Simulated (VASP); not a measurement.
Consider the following.

```
BiSi62
1.0
   10.93707     0.00000     0.00000
    0.00000    10.93707     0.00000
    0.00000     0.00000    10.93707
Si Bi
62 1
Direct
  0.50000   0.00000   0.00000
  0.62500   0.12500   0.12500
  0.75000   0.25000   0.00000
  0.87500   0.37500   0.12500
  0.75000   0.00000   0.25000
  0.87500   0.12500   0.37500
  0.00000   0.00000   0.00000
  0.12500   0.12500   0.12500
  0.25000   0.25000   0.00000
  0.37500   0.37500   0.12500
  0.50000   0.50000   0.00000
  0.62500   0.62500   0.12500
  0.75000   0.75000   0.00000
  0.87500   0.87500   0.12500
  0.25000   0.00000   0.25000
  0.37500   0.12500   0.37500
  0.50113   0.24730   0.25341
  0.74867   0.50043   0.24592
  0.87500   0.62500   0.37500
  0.50000   0.00000   0.50000
  0.62500   0.12500   0.62500
  0.75057   0.25343   0.49563
  0.87500   0.37500   0.62500
  0.75000   0.00000   0.75000
  0.87500   0.12500   0.87500
  0.00000   0.50000   0.00000
  0.12500   0.62500   0.12500
  0.25000   0.75000   0.00000
  0.37500   0.87500   0.12500
  0.00000   0.25000   0.25000
  0.12500   0.37500   0.37500
  0.25000   0.50000   0.25000
  0.37500   0.62500   0.37500
  0.50000   0.75000   0.25000
  0.62500   0.87500   0.37500
  0.00000   0.00000   0.50000
  0.12500   0.12500   0.62500
  0.25000   0.25000   0.50000
  0.37500   0.37500   0.62500
  0.62500   0.62500   0.62500
  0.75000   0.75000   0.50000
  0.87500   0.87500   0.62500
  0.25000   0.00000   0.75000
  0.37500   0.12500   0.87500
  0.50000   0.25000   0.75000
  0.62500   0.37500   0.87500
  0.75000   0.50000   0.75000
  0.87500   0.62500   0.87500
  0.00000   0.75000   0.25000
  0.12500   0.87500   0.37500
  0.00000   0.50000   0.50000
  0.12500   0.62500   0.62500
  0.25000   0.75000   0.50000
  0.37500   0.87500   0.62500
  0.00000   0.25000   0.75000
  0.12500   0.37500   0.87500
  0.25000   0.50000   0.75000
  0.37500   0.62500   0.87500
  0.50000   0.75000   0.75000
  0.62500   0.87500   0.87500
  0.00000   0.75000   0.75000
  0.12500   0.87500   0.87500
  0.49794   0.49908   0.49649
```

Computed with PBE GGA, VASP's PBE PAW potentials (set 64) (plane waves; VASP). Settings: PREC = Normal, LREAL = Auto, ISYM = 0, EDIFF = 1E-5, 400 eV cut-off, 1×1×1 Γ-centred mesh, Gaussian smearing of 0.050 eV, potentials Si Bi. Starting moments (MAGMOM): 63*0.0159. The cell's moment is fixed (NUPDOWN = 1).

The supercell is sampled at Γ alone, which is coarse: total energies, pressure and levels can be off, energies of defects by several tenths of an eV.

Question: The ions are relaxed. Predict the relaxed structure.

Answer: 
```
BiSi62
1.0
   10.93707     0.00000     0.00000
    0.00000    10.93707     0.00000
    0.00000     0.00000    10.93707
Si Bi
62 1
Direct
  0.49963   0.00031   0.00017
  0.62224   0.12809   0.12785
  0.74820   0.25181   0.00265
  0.87184   0.37772   0.12795
  0.74820   0.00281   0.25153
  0.87165   0.12825   0.37751
  0.99933   0.00063   0.00042
  0.12226   0.12663   0.12641
  0.24810   0.24993   0.00035
  0.37275   0.37660   0.12488
  0.49945   0.50062   0.00068
  0.62354   0.62717   0.12505
  0.75009   0.75180   0.00045
  0.87338   0.87770   0.12643
  0.24833   0.00045   0.24950
  0.37268   0.12502   0.37643
  0.49170   0.24955   0.24945
  0.75041   0.50814   0.24974
  0.87512   0.62735   0.37647
  0.49928   0.00067   0.50052
  0.62328   0.12492   0.62718
  0.75018   0.24963   0.50833
  0.87494   0.37659   0.62709
  0.75030   0.00052   0.75164
  0.87333   0.12669   0.87752
  0.99962   0.50027   0.00025
  0.12285   0.62667   0.12442
  0.24991   0.75009   0.99941
  0.37333   0.87711   0.12441
  0.99714   0.25178   0.25159
  0.12379   0.37559   0.37549
  0.24719   0.50077   0.24867
  0.37271   0.62724   0.36649
  0.49919   0.75280   0.24874
  0.62439   0.87622   0.37551
  0.99951   0.00043   0.50005
  0.12278   0.12452   0.62644
  0.24705   0.24881   0.50071
  0.37306   0.36643   0.62679
  0.63357   0.62696   0.62677
  0.75127   0.75295   0.50072
  0.87545   0.87723   0.62656
  0.24988   0.99949   0.75001
  0.37311   0.12465   0.87718
  0.49915   0.24868   0.75286
  0.62439   0.37560   0.87606
  0.75127   0.50084   0.75282
  0.87535   0.62681   0.87721
  0.99958   0.75172   0.24951
  0.12480   0.87524   0.37567
  0.99931   0.50065   0.50056
  0.12552   0.62485   0.62488
  0.25177   0.74807   0.49934
  0.37500   0.87440   0.62473
  0.99948   0.24967   0.75152
  0.12481   0.37611   0.87477
  0.25228   0.49944   0.74777
  0.37523   0.62491   0.87436
  0.50055   0.74785   0.74769
  0.62393   0.87512   0.87485
  0.00048   0.75011   0.75007
  0.12445   0.87556   0.87539
  0.54996   0.45001   0.45000
``` The cell ends with 1.00 μB, on the first 30 sites 0.00 0.00 0.00 0.00 0.00 0.00 0.00 0.00 0.01 0.01 0.00 0.01 0.01 0.00 0.01 0.01 0.05 0.06 0.01 0.00 0.01 0.05 0.01 0.01 0.00 0.01 0.00 0.00 0.00 0.00 μB.

Question: How much energy does the relaxation gain?

Answer: The energy (σ→0) changes by -34.9 meV/atom, in 22 ionic steps.

| step | E(σ→0) (eV) | max force (eV/Å) | pressure (GPa) | volume (Å³) |
|---|---|---|---|---|
| 1 | -328.7313 | 4.658 | 1.63 | 1308.29 |
| 2 | -330.4742 | 1.489 | 1.14 | 1308.29 |
| 3 | -330.5114 | 1.070 | 1.09 | 1308.29 |
| 4 | -330.6744 | 0.753 | 0.99 | 1308.29 |
| 5 | -330.6902 | 0.639 | 0.97 | 1308.29 |
| 6 | -330.7500 | 0.477 | 0.92 | 1308.29 |
| 7 | -330.7692 | 0.341 | 0.87 | 1308.29 |
| 8 | -330.8154 | 0.255 | 0.84 | 1308.29 |
| 9 | -330.8343 | 0.176 | 0.80 | 1308.29 |
| 10 | -330.8682 | 0.122 | 0.75 | 1308.29 |
| 11 | -330.8735 | 0.151 | 0.72 | 1308.29 |
| 12 | -330.8949 | 0.091 | 0.69 | 1308.29 |
| 13 | -330.8954 | 0.114 | 0.69 | 1308.29 |
| 14 | -330.9070 | 0.075 | 0.68 | 1308.29 |
| 15 | -330.9109 | 0.136 | 0.68 | 1308.29 |
| 16 | -330.9200 | 0.078 | 0.67 | 1308.29 |
| 17 | -330.9217 | 0.069 | 0.67 | 1308.29 |
| 18 | -330.9265 | 0.053 | 0.67 | 1308.29 |
| 19 | -330.9274 | 0.050 | 0.68 | 1308.29 |
| 20 | -330.9303 | 0.030 | 0.68 | 1308.29 |
| 21 | -330.9305 | 0.031 | 0.69 | 1308.29 |
| 22 | -330.9315 | 0.022 | 0.69 | 1308.29 |

The cell is a supercell with a defect, built from Si (diamond): Bi_Si-vac_Si. In the relaxed cell, the smearing spreads one spin-up electron over two nearly degenerate levels (6.161 and 6.168 eV). This can suppress a Jahn–Teller distortion, so the true minimum may be less symmetric.
